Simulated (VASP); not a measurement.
Consider the following.

```
CELL_PARAMETERS angstrom
      2.13905    -3.70495     0.00000
      2.13905     3.70495     0.00000
      0.00000     0.00000     7.05922
ATOMIC_POSITIONS crystal
  Cd 0.00000 0.00000 0.00000
  I  0.33333 0.66667 0.24316
  I  0.66667 0.33333 0.75684
```

Computed with SCAN meta-GGA, VASP's PBE PAW potentials (set 64) (plane waves; VASP 6.6.1). Numerical set-up: 520 eV cut-off, 7×7×4 Γ-centred mesh, tetrahedra with Blöchl corrections, potentials Cd I.

Unless said otherwise, spin-orbit coupling is left out, though it shifts the bands of the heavy elements here.

Problem. What does the run give for the energy per atom (σ→0), band gap (over mesh and band path) with the smallest direct gap where there is one?

Solution. 
```json
{
  "band gap (over mesh and band path)": "2.74 eV",
  "smallest direct gap (over mesh and band path)": "3.04 eV",
  "energy per atom (σ→0)": "-35249 meV/atom"
}
```

Total energies compare only between runs with the same potentials, cut-off and functional.

The compound is CdI2 in the 1T layered structure. It was relaxed first.
